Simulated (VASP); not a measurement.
A convergence study with VASP on TiSi2 (space group no. 70 when undisturbed): a few settings are varied, all else stays as given below, so the limit is that of these other settings. One atom is moved off its site, so that forces are finite.

```
CELL_PARAMETERS angstrom
      0.00000     4.12987     4.27569
      2.39668     0.00000     4.27569
      2.39668     4.12987     0.00000
ATOMIC_POSITIONS crystal
  Ti 0.50585 0.50585 0.49415
  Ti 0.75000 0.75000 0.75000
  Si 0.83743 0.16257 0.83743
  Si 0.16257 0.83743 0.16257
  Si 0.41257 0.08743 0.41257
  Si 0.08743 0.41257 0.08743
```

All values below come from PBE GGA, VASP's PBE PAW potentials (set 64) (plane waves; VASP). The last row used: 300 eV cut-off, 10×10×10 Γ-centred mesh shifted by (0.5, 0.5, 0.5), Gaussian smearing of 0.10 eV, potentials Ti_sv Si. The shifted meshes lack the symmetry of this face-centred lattice, so VASP adds their symmetry images. The points sampled are thus more than the named mesh holds, and even the irreducible ones can outnumber it (28 for 3×3×3).

| setting | E (eV/atom) | pressure (GPa) | largest force (eV/Å) | irreducible k-points |
|---|---|---|---|---|
| 2×2×2 mesh | -6.7794 | 0.74 | 0.739 | 8 |
| 3×3×3 mesh | -6.7815 | 0.43 | 0.701 | 28 |
| 4×4×4 mesh | -6.7723 | 0.60 | 0.732 | 64 |
| 5×5×5 mesh | -6.7743 | 0.57 | 0.733 | 126 |
| 6×6×6 mesh | -6.7740 | 0.54 | 0.723 | 216 |
| 7×7×7 mesh | ___ | 0.55 | ___ | 344 |
| 8×8×8 mesh | -6.7739 | 0.55 | 0.725 | 512 |
| 9×9×9 mesh | ___ | 0.55 | ___ | 730 |
| 10×10×10 mesh | -6.7738 | 0.55 | 0.728 | 1000 |

### Question
What belongs in the gaps?

### Answer

- 7×7×7 mesh, E (eV/atom): -6.7742
- 7×7×7 mesh, largest force (eV/Å): 0.735
- 9×9×9 mesh, E (eV/atom): -6.7741
- 9×9×9 mesh, largest force (eV/Å): 0.734

Left out are rungs that failed or repeat a setting and relaxations that didn't move; long series are thinned to 24 rows.

The structure comes from a computed database's TiSi2 entry (space group no. 70); how it stands against other phases isn't given here. The cell was not relaxed at this level, it is distorted from the ideal structure.
